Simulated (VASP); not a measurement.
Computed with PBE GGA with D4 dispersion, VASP's PBE PAW potentials (set 64) (plane waves; VASP 6.6.1).

VASP ran on this input.

POSCAR:
```
Zn
1.0
  1.3300000000  -2.3036280000   0.0000000000
  1.3300000000   2.3036280000   0.0000000000
  0.0000000000   0.0000000000   4.9500000000
Zn
2
Direct
  0.3333330000   0.6666670000   0.2500000000
  0.6666670000   0.3333330000   0.7500000000
```

### INCAR
```
ALGO  =  Normal
EDIFF  =  1E-6
EDIFFG  =  -0.01
ENCUT  =  520
GGA  =  PE
IBRION  =  2
ISIF  =  3
ISMEAR  =  1
IVDW  =  13
LASPH  =  T
LCHARG  =  F
LMAXMIX  =  4
LREAL  =  F
LWAVE  =  F
NELM  =  100
NSW  =  60
PREC  =  Accurate
SIGMA  =  0.1
SYSTEM  =  Zn
```

File KPOINTS:
```
Automatic mesh
0
Gamma
14 14 7
0 0 0
```

POTCAR, in this order: Zn (PBE.64 set). Program: vasp_std.

The run wrote:

**OSZICAR**
```
...
       N       E                     dE             d eps       ncg     rms          rms(c)
DAV:   1    -0.284891133721E+01   -0.64377E+00   -0.69792E+00  3072   0.510E+01    0.584E+00
DAV:   2    -0.227466618042E+01    0.57425E+00   -0.26557E+00  3192   0.381E+01    0.182E+00
DAV:   3    -0.221930367469E+01    0.55363E-01   -0.90511E-02  3664   0.569E+00    0.102E+00
DAV:   4    -0.219557004069E+01    0.23734E-01   -0.62111E-03  4408   0.146E+00    0.114E-01
DAV:   5    -0.219549729031E+01    0.72750E-04   -0.10604E-03  4008   0.484E-01    0.300E-02
DAV:   6    -0.219550817360E+01   -0.10883E-04   -0.52582E-05  3232   0.637E-02    0.480E-03
DAV:   7    -0.219550744201E+01    0.73159E-06   -0.43742E-06  3464   0.378E-02
   2 F= -.28634073E+01 E0= -.28635923E+01  d E =-.160920E-01
       N       E                     dE             d eps       ncg     rms          rms(c)
DAV:   1    -0.221573875605E+01   -0.20231E-01   -0.27848E-01  3096   0.106E+01    0.113E+00
DAV:   2    -0.219360030357E+01    0.22138E-01   -0.88952E-02  3176   0.687E+00    0.369E-01
DAV:   3    -0.219150220778E+01    0.20981E-02   -0.17160E-03  3888   0.712E-01    0.203E-01
DAV:   4    -0.219057351515E+01    0.92869E-03   -0.22577E-04  4608   0.296E-01    0.121E-02
DAV:   5    -0.219057573299E+01   -0.22178E-05   -0.36428E-05  3288   0.680E-02    0.522E-03
DAV:   6    -0.219057494799E+01    0.78500E-06   -0.57107E-07  2080   0.772E-03
   3 F= -.28637295E+01 E0= -.28639294E+01  d E =-.164141E-01
       N       E                     dE             d eps       ncg     rms          rms(c)
DAV:   1    -0.219349631199E+01   -0.29206E-02   -0.17582E-02  3088   0.268E+00    0.282E-01
DAV:   2    -0.219210867113E+01    0.13876E-02   -0.53544E-03  3152   0.167E+00    0.937E-02
DAV:   3    -0.219197465525E+01    0.13402E-03   -0.85982E-05  3816   0.150E-01    0.512E-02
DAV:   4    -0.219191764559E+01    0.57010E-04   -0.13801E-05  4280   0.738E-02    0.259E-03
DAV:   5    -0.219191817277E+01   -0.52718E-06   -0.25541E-06  2744   0.180E-02
   4 F= -.28637494E+01 E0= -.28639470E+01  d E =-.164340E-01
       N       E                     dE             d eps       ncg     rms          rms(c)
DAV:   1    -0.222429414295E+01   -0.32376E-01   -0.66158E-01  3584   0.804E+00    0.113E+00
DAV:   2    -0.220420228871E+01    0.20092E-01   -0.25260E-02  3776   0.325E+00    0.669E-01
DAV:   3    -0.219384521257E+01    0.10357E-01   -0.10489E-02  4360   0.180E+00    0.111E-01
DAV:   4    -0.219386446701E+01   -0.19254E-04   -0.13558E-03  3520   0.415E-01    0.506E-02
DAV:   5    -0.219386481817E+01   -0.35115E-06   -0.93895E-05  3664   0.141E-01    0.145E-02
DAV:   6    -0.219386164542E+01    0.31727E-05   -0.17228E-05  3632   0.884E-02    0.185E-03
DAV:   7    -0.219386156663E+01    0.78793E-07   -0.81806E-07  1688   0.154E-02
   5 F= -.28665375E+01 E0= -.28664363E+01  d E =-.278809E-02
       N       E                     dE             d eps       ncg     rms          rms(c)
DAV:   1    -0.219904694025E+01   -0.51853E-02   -0.10853E-01  3576   0.328E+00    0.457E-01
DAV:   2    -0.219576786913E+01    0.32791E-02   -0.44799E-03  3776   0.140E+00    0.269E-01
DAV:   3    -0.219409866898E+01    0.16692E-02   -0.16345E-03  4360   0.715E-01    0.493E-02
DAV:   4    -0.219409343732E+01    0.52317E-05   -0.23105E-04  3600   0.178E-01    0.203E-02
DAV:   5    -0.219409395243E+01   -0.51511E-06   -0.20265E-05  3688   0.679E-02    0.658E-03
DAV:   6    -0.219409346664E+01    0.48579E-06   -0.38718E-06  2760   0.420E-02
   6 F= -.28671476E+01 E0= -.28669698E+01  d E =-.339820E-02
       N       E                     dE             d eps       ncg     rms          rms(c)
DAV:   1    -0.221425241002E+01   -0.20158E-01   -0.43510E-01  3560   0.657E+00    0.920E-01
DAV:   2    -0.220112190560E+01    0.13131E-01   -0.18059E-02  3776   0.280E+00    0.542E-01
DAV:   3    -0.219430833654E+01    0.68136E-02   -0.65370E-03  4304   0.145E+00    0.987E-02
DAV:   4    -0.219427745059E+01    0.30886E-04   -0.98034E-04  3688   0.369E-01    0.397E-02
DAV:   5    -0.219428101568E+01   -0.35651E-05   -0.92732E-05  3656   0.152E-01    0.146E-02
DAV:   6    -0.219427767226E+01    0.33434E-05   -0.19936E-05  3560   0.946E-02    0.187E-03
DAV:   7    -0.219427759540E+01    0.76865E-07   -0.71663E-07  1616   0.150E-02
   7 F= -.28681393E+01 E0= -.28680397E+01  d E =-.438993E-02
       N       E                     dE             d eps       ncg     rms          rms(c)
DAV:   1    -0.227181741307E+01   -0.77540E-01   -0.17485E+00  3560   0.132E+01    0.186E+00
DAV:   2    -0.221965513931E+01    0.52162E-01   -0.74049E-02  3776   0.561E+00    0.110E+00
DAV:   3    -0.219255734149E+01    0.27098E-01   -0.24673E-02  4448   0.290E+00    0.214E-01
DAV:   4    -0.219231800086E+01    0.23934E-03   -0.40090E-03  3728   0.780E-01    0.798E-02
DAV:   5    -0.219233538309E+01   -0.17382E-04   -0.43313E-04  3696   0.340E-01    0.317E-02
DAV:   6    -0.219231866022E+01    0.16723E-04   -0.94438E-05  3448   0.207E-01    0.386E-03
DAV:   7    -0.219231855921E+01    0.10100E-06   -0.30758E-06  2952   0.299E-02
   8 F= -.28680443E+01 E0= -.28679957E+01  d E =-.429495E-02
       N       E                     dE             d eps       ncg     rms          rms(c)
DAV:   1    -0.223769532626E+01   -0.45377E-01   -0.93535E-01  3576   0.986E+00    0.137E+00
DAV:   2    -0.220920669037E+01    0.28489E-01   -0.47362E-02  3792   0.454E+00    0.800E-01
DAV:   3    -0.219482258398E+01    0.14384E-01   -0.12983E-02  4400   0.205E+00    0.189E-01
DAV:   4    -0.219444704099E+01    0.37554E-03   -0.22425E-03  3984   0.635E-01    0.608E-02
DAV:   5    -0.219445869360E+01   -0.11653E-04   -0.29376E-04  3704   0.280E-01    0.238E-02
DAV:   6    -0.219444845760E+01    0.10236E-04   -0.56912E-05  3184   0.159E-01    0.308E-03
DAV:   7    -0.219444855896E+01   -0.10137E-06   -0.17037E-06  2128   0.243E-02
   9 F= -.28687861E+01 E0= -.28687918E+01  d E =-.503675E-02
       N       E                     dE             d eps       ncg     rms          rms(c)
DAV:   1    -0.220486944763E+01   -0.10421E-01   -0.23166E-01  3536   0.483E+00    0.680E-01
DAV:   2    -0.219784317645E+01    0.70263E-02   -0.10383E-02  3792   0.216E+00    0.399E-01
DAV:   3    -0.219421863447E+01    0.36245E-02   -0.33132E-03  4432   0.105E+00    0.811E-02
DAV:   4    -0.219417517064E+01    0.43464E-04   -0.53795E-04  3832   0.287E-01    0.293E-02
DAV:   5    -0.219417774628E+01   -0.25756E-05   -0.63446E-05  3680   0.131E-01    0.121E-02
DAV:   6    -0.219417556904E+01    0.21772E-05   -0.14032E-05  3304   0.797E-02    0.144E-03
DAV:   7    -0.219417551471E+01    0.54330E-07   -0.42922E-07  1592   0.117E-02
  10 F= -.28691832E+01 E0= -.28691666E+01  d E =-.543381E-02
       N       E                     dE             d eps       ncg     rms          rms(c)
DAV:   1    -0.219510588583E+01   -0.93032E-03   -0.15745E-02  3544   0.127E+00    0.178E-01
DAV:   2    -0.219463530395E+01    0.47058E-03   -0.74387E-04  3808   0.586E-01    0.104E-01
DAV:   3    -0.219438810192E+01    0.24720E-03   -0.21930E-04  4408   0.270E-01    0.227E-02
DAV:   4    -0.219438286691E+01    0.52350E-05   -0.36336E-05  3880   0.770E-02    0.773E-03
DAV:   5    -0.219438313310E+01   -0.26620E-06   -0.45016E-06  2856   0.349E-02
  11 F= -.28692102E+01 E0= -.28692133E+01  d E =-.546077E-02
       N       E                     dE             d eps       ncg     rms          rms(c)
DAV:   1    -0.219442994683E+01   -0.47080E-04   -0.25674E-03  3528   0.507E-01    0.717E-02
DAV:   2    -0.219435100516E+01    0.78942E-04   -0.11773E-04  3800   0.232E-01    0.421E-02
DAV:   3    -0.219431259617E+01    0.38409E-04   -0.36115E-05  4368   0.110E-01    0.862E-03
DAV:   4    -0.219431237820E+01    0.21797E-06   -0.58931E-06  3504   0.298E-02
  12 F= -.28692132E+01 E0= -.28692075E+01  d E =-.546380E-02
```

### OUTCAR
```
------------------------ aborting loop because EDIFF is reached ----------------------------------------
  Edisp (eV):   -0.67490
  FORCE on cell =-STRESS in cart. coord.  units (eV):
  Direction    XX          YY          ZZ          XY          YZ          ZX
  --------------------------------------------------------------------------------------
  Total      -0.01041    -0.01041     0.00537     0.00000    -0.00000     0.00000
  in kB      -0.57999    -0.57999     0.29908     0.00000    -0.00000     0.00000
  external pressure =       -0.29 kB  Pullay stress =        0.00 kB
  volume of cell :       28.76
      direct lattice vectors                 reciprocal lattice vectors
     1.332446586 -2.307865613  0.000000000     0.375249564 -0.216650396 -0.000000000
     1.332446586  2.307865613  0.000000000     0.375249564  0.216650396  0.000000000
     0.000000000 -0.000000000  4.675912733    -0.000000000  0.000000000  0.213861990
 POSITION                                       TOTAL-FORCE (eV/Angst)
 -----------------------------------------------------------------------------------
      1.33245      0.76929      1.16898        -0.000000     -0.000000      0.000000
      1.33245     -0.76929      3.50693         0.000000      0.000000     -0.000000
 -----------------------------------------------------------------------------------
    total drift:                                0.000000      0.000070      0.000004
  FREE ENERGIE OF THE ION-ELECTRON SYSTEM (eV)
  ---------------------------------------------------
  free  energy   TOTEN  =        -2.8692131928 eV

  energy  without entropy=       -2.8691962377  energy(sigma->0) =       -2.86920754

 reached required accuracy - stopping structural energy minimisation
```
(Selected blocks of OUTCAR.)

CONTCAR:
```
Zn
   1.00000000000000
     1.3324465860842991   -2.3078656132071322    0.0000000000000000
     1.3324465860842991    2.3078656132071322    0.0000000000000000
     0.0000000000000000   -0.0000000000000000    4.6759127329973325
  Zn
     2
Direct
     0.3333330000000032    0.6666669999999968    0.2500000000000000
     0.6666669999999968    0.3333330000000032    0.7500000000000000
```

Energy and stress use the plane-wave basis of the starting cell.

The compound is Zn in the hcp structure. This run relaxes it. Symmetry was kept, so distortions that lower it aren't found.
